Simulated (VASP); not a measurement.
These are MS2 meta-GGA, VASP's PBE PAW potentials (set 64) (plane waves; VASP 6.6.1) values and carry that method's errors.

The input files of a VASP run:

### INCAR
```
# general
SYSTEM  = IrO2
PREC    = Accurate
ENCUT   = 520
LREAL   = F
LASPH   = T   # aspherical one-centre terms

# electronic loop
EDIFF   = 1E-6
NELM    = 100   # most electronic steps
ALGO    = Normal
LMAXMIX = 6   # l cut-off of mixed one-centre charges
LMIXTAU = T

# smearing
ISMEAR  = 1   # Methfessel-Paxton
SIGMA   = 0.1   # width (eV)

# functional
METAGGA = MS2

# ions
IBRION  = 2
NSW     = 60
ISIF    = 3
EDIFFG  = -0.02   # ionic stop

# output
LWAVE   = F
LCHARG  = F
```

POSCAR:
```
IrO2
1.0
  4.4861766340   0.0000000000   0.0000000000
  0.0000000000   4.4861766340   0.0000000000
  0.0000000000   0.0000000000   3.1623835552
Ir O
2 4
direct
  0.0000000000   0.0000000000   0.0000000000
  0.5000000000   0.5000000000   0.5000000000
  0.3086788686   0.3086788686   0.0000000000
  0.8086788686   0.1913211314   0.5000000000
  0.1913211314   0.8086788686   0.5000000000
  0.6913211314   0.6913211314   0.0000000000
```

### KPOINTS
```
Automatic mesh
0
Gamma
6 6 9
0 0 0
```

POTCAR, in this order: Ir O (PBE.64 set). Program: vasp_std.

Output

**OUTCAR**
```
 ion  position               nearest neighbor table
   1  0.000  0.000  0.000-   3 1.96   6 1.96   5 1.99   4 1.99   4 1.99   5 1.99
   2  0.500  0.500  0.500-   4 1.96   5 1.96   3 1.99   6 1.99   3 1.99   6 1.99
   3  0.309  0.309  0.000-   1 1.96   2 1.99   2 1.99
   4  0.809  0.191  0.500-   2 1.96   1 1.99   1 1.99
   5  0.191  0.809  0.500-   2 1.96   1 1.99   1 1.99
   6  0.691  0.691  0.000-   1 1.96   2 1.99   2 1.99
  LATTYP: Found a simple tetragonal cell.
 ALAT       =     4.4861766340
 C/A-ratio  =     0.7049173078
 Subroutine PRICEL returns:
 Original cell was already a primitive cell.
 Subroutine GETGRP returns: Found 16 space group operations
The static configuration has the point symmetry D_2h.
 The point group associated with its full space group is D_4h.
The dynamic configuration has the point symmetry D_2h.
 Subroutine INISYM returns: Found 16 space group operations
 Subroutine IBZKPT returns following result:
 Found     50 irreducible k-points:

 Following reciprocal coordinates:
            Coordinates               Weight
  0.000000  0.000000  0.000000      1.000000
  0.166667  0.000000  0.000000      4.000000
  0.333333  0.000000  0.000000      4.000000
...
```

OSZICAR:
```
       N       E                     dE             d eps       ncg     rms          rms(c)
DAV:   1     0.451929324782E+03    0.45193E+03   -0.20776E+04  2500   0.161E+03
DAV:   2     0.477245234522E+01   -0.44716E+03   -0.43838E+03  2529   0.470E+02
DAV:   3    -0.515438806607E+02   -0.56316E+02   -0.55120E+02  3744   0.155E+02
DAV:   4    -0.537768688081E+02   -0.22330E+01   -0.21781E+01  3049   0.305E+01
DAV:   5    -0.538372577635E+02   -0.60389E-01   -0.60321E-01  3290   0.526E+00    0.444E+01
DAV:   6    -0.145473165225E+02    0.39290E+02   -0.41791E+01  3709   0.559E+01    0.240E+01
DAV:   7    -0.186701225672E+02   -0.41228E+01   -0.89890E+00  2975   0.333E+01    0.174E+01
DAV:   8    -0.142765467489E+02    0.43936E+01   -0.46760E+00  2610   0.260E+01    0.360E+00
DAV:   9    -0.154683134114E+02   -0.11918E+01   -0.28845E+00  2530   0.182E+01    0.175E+00
DAV:  10    -0.154658269534E+02    0.24865E-02   -0.69251E-02  3509   0.225E+00    0.202E+00
DAV:  11    -0.154738313472E+02   -0.80044E-02   -0.90560E-03  3828   0.119E+00    0.197E+00
DAV:  12    -0.154975595473E+02   -0.23728E-01   -0.10107E-01  2643   0.267E+00    0.109E+00
DAV:  13    -0.154790265100E+02    0.18533E-01   -0.41964E-02  2964   0.272E+00    0.126E+00
DAV:  14    -0.154717246455E+02    0.73019E-02   -0.32743E-03  3621   0.612E-01    0.100E+00
DAV:  15    -0.154683687236E+02    0.33559E-02   -0.91414E-03  3655   0.842E-01    0.602E-01
DAV:  16    -0.154672340365E+02    0.11347E-02   -0.16139E-03  3854   0.405E-01    0.413E-01
DAV:  17    -0.154670853228E+02    0.14871E-03   -0.19002E-04  3794   0.145E-01    0.341E-01
DAV:  18    -0.154664776863E+02    0.60764E-03   -0.19531E-03  3759   0.467E-01    0.115E-01
DAV:  19    -0.154664705011E+02    0.71852E-05   -0.31967E-04  3864   0.170E-01    0.301E-02
DAV:  20    -0.154664769824E+02   -0.64813E-05   -0.65276E-06  2703   0.319E-02    0.267E-02
DAV:  21    -0.154664777127E+02   -0.73034E-06   -0.67850E-06  3451   0.360E-02
   1 F= -.15466478E+02 E0= -.15466826E+02  d E =-.154665E+02
       N       E                     dE             d eps       ncg     rms          rms(c)
DAV:   1    -0.155268374813E+02   -0.60360E-01   -0.34834E+00  2504   0.184E+01    0.341E+00
DAV:   2    -0.154656432114E+02    0.61194E-01   -0.21236E-01  2518   0.382E+00    0.190E+00
DAV:   3    -0.154535203270E+02    0.12123E-01   -0.74597E-02  3190   0.254E+00    0.719E-01
DAV:   4    -0.154515970310E+02    0.19233E-02   -0.95729E-03  2727   0.110E+00    0.323E-01
DAV:   5    -0.154482905819E+02    0.33064E-02   -0.16742E-02  3316   0.168E+00    0.260E-01
DAV:   6    -0.154539660517E+02   -0.56755E-02   -0.53154E-03  3312   0.965E-01    0.328E-02
DAV:   7    -0.154540532182E+02   -0.87166E-04   -0.39203E-04  2936   0.172E-01    0.160E-02
DAV:   8    -0.154540574465E+02   -0.42283E-05   -0.62584E-05  2957   0.846E-02    0.114E-02
DAV:   9    -0.154540755800E+02   -0.18134E-04   -0.25689E-05  2790   0.656E-02    0.294E-03
DAV:  10    -0.154540774620E+02   -0.18819E-05   -0.22127E-06  1917   0.180E-02    0.125E-03
DAV:  11    -0.154540776138E+02   -0.15178E-06   -0.48624E-07  1313   0.779E-03
   2 F= -.15454078E+02 E0= -.15454464E+02  d E =0.124001E-01
       N       E                     dE             d eps       ncg     rms          rms(c)
DAV:   1    -0.155057856346E+02   -0.51708E-01   -0.16340E+00  2502   0.126E+01    0.238E+00
DAV:   2    -0.154759685569E+02    0.29817E-01   -0.99928E-02  2516   0.262E+00    0.130E+00
DAV:   3    -0.154694009410E+02    0.65676E-02   -0.34755E-02  3165   0.179E+00    0.465E-01
DAV:   4    -0.154694062732E+02   -0.53323E-05   -0.31766E-03  2546   0.629E-01    0.237E-01
DAV:   5    -0.154667826081E+02    0.26237E-02   -0.55151E-03  3272   0.981E-01    0.144E-01
DAV:   6    -0.154697958458E+02   -0.30132E-02   -0.19117E-03  3248   0.574E-01    0.275E-02
DAV:   7    -0.154698535257E+02   -0.57680E-04   -0.14826E-04  3103   0.110E-01    0.985E-03
DAV:   8    -0.154698603146E+02   -0.67890E-05   -0.39128E-05  2946   0.730E-02    0.123E-02
DAV:   9    -0.154698704281E+02   -0.10113E-04   -0.16630E-05  2786   0.547E-02    0.354E-03
DAV:  10    -0.154698719264E+02   -0.14983E-05   -0.11191E-06  1476   0.136E-02    0.141E-03
DAV:  11    -0.154698722370E+02   -0.31060E-06   -0.38681E-07  1312   0.681E-03
   3 F= -.15469872E+02 E0= -.15470232E+02  d E =-.339452E-02
       N       E                     dE             d eps       ncg     rms          rms(c)
DAV:   1    -0.154696909437E+02    0.18098E-03   -0.38017E-02  2508   0.153E+00    0.702E-02
DAV:   2    -0.154699080738E+02   -0.21713E-03   -0.17472E-03  2711   0.364E-01    0.467E-02
DAV:   3    -0.154699365576E+02   -0.28484E-04   -0.69288E-05  2993   0.790E-02    0.337E-02
DAV:   4    -0.154699295415E+02    0.70161E-05   -0.36017E-05  2667   0.582E-02    0.971E-03
DAV:   5    -0.154699355820E+02   -0.60405E-05   -0.31251E-05  2702   0.530E-02    0.196E-03
DAV:   6    -0.154699352630E+02    0.31898E-06   -0.66617E-07  1663   0.916E-03
   4 F= -.15469935E+02 E0= -.15470284E+02  d E =-.630260E-04
```

**OUTCAR**
```
------------------------ aborting loop because EDIFF is reached ----------------------------------------
  FORCE on cell =-STRESS in cart. coord.  units (eV):
  Direction    XX          YY          ZZ          XY          YZ          ZX
  --------------------------------------------------------------------------------------
  Total       -0.0564387     -0.0564387      0.0485563      0.0000000      0.0000000      0.0000000
  in kB       -1.4107911     -1.4107911      1.2137564      0.0000000      0.0000000      0.0000000
  external PRESSURE =      -0.5359419 kB  Pullay stress =       0.0000000 kB
  volume of cell :       64.10
      direct lattice vectors                 reciprocal lattice vectors
     4.493932457 -0.000000000  0.000000000     0.222522259 -0.000000000  0.000000000
     0.000000000  4.493932457  0.000000000     0.000000000  0.222522259  0.000000000
     0.000000000  0.000000000  3.173740519     0.000000000  0.000000000  0.315085620
 POSITION                                       TOTAL-FORCE (eV/Angst)
 -----------------------------------------------------------------------------------
      4.49393      4.49393      3.17374         0.000000      0.000000     -0.000000
      2.24697      2.24697      1.58687         0.000000      0.000000     -0.000000
      1.38789      1.38789      0.00000        -0.005525     -0.005525     -0.000000
      3.63486      0.85907      1.58687        -0.005525      0.005525      0.000000
      0.85907      3.63486      1.58687         0.005525     -0.005525     -0.000000
      3.10604      3.10604      3.17374         0.005525      0.005525      0.000000
 -----------------------------------------------------------------------------------
    total drift:                                0.000000      0.000000     -0.000000
  FREE ENERGIE OF THE ION-ELECTRON SYSTEM (eV)
  ---------------------------------------------------
  free  energy   TOTEN  =       -15.4699352630 eV

  energy  without entropy=      -15.4709828903  energy(sigma->0) =      -15.47028447

 reached required accuracy - stopping structural energy minimisation
```
(Selected blocks of OUTCAR.)

**CONTCAR**
```
IrO2
   1.00000000000000
     4.4939324569316152   -0.0000000000000000    0.0000000000000000
     0.0000000000000000    4.4939324569316152    0.0000000000000000
     0.0000000000000000    0.0000000000000000    3.1737405191929629
  Ir              O
     2     4
Direct
     1.0000000000000000    1.0000000000000000    1.0000000000000000
     0.5000000000000000    0.5000000000000000    0.5000000000000000
     0.3088370948012328    0.3088370948012328    0.0000000000000000
     0.8088370948012327    0.1911629051987673    0.5000000000000000
     0.1911629051987673    0.8088370948012327    0.5000000000000000
     0.6911629051987673    0.6911629051987673    1.0000000000000000
```

The compound is IrO2 in the rutile structure. This run relaxes it. Symmetry was kept, so distortions that lower it aren't found. The start is the result of an earlier pass.
